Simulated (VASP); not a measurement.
Data:

```xyz
2
Lattice="0.0000 2.2755 2.2755 2.2092 0.0000 2.2755 2.2092 2.2755 0.0000" Properties=species:S:1:pos:R:3 pbc="T T T"
Nb     0.0000     0.0000     0.0000
N      2.2092     2.2755     2.2755
```

All values below come from PBE GGA, VASP's PBE PAW potentials (set 64) (plane waves; VASP). Run with 600 eV cut-off, 14×14×14 Γ-centred mesh, first-order Methfessel-Paxton smearing of 0.10 eV, potentials Nb_sv N.

Problem. Give the stress tensor in GPa (positive for a compressed cell).

Solution. 
```
 -7.87    0.00    0.00
  0.00  -19.37    0.00
  0.00    0.00  -19.37
```
The pressure is its mean diagonal, -15.54 GPa.

The compound is NbN in the rock salt structure, the cubic δ form, which competes with hexagonal ones. This cell was strained or had an atom moved on purpose. VASP warned that the highest band is occupied, so more bands are needed.
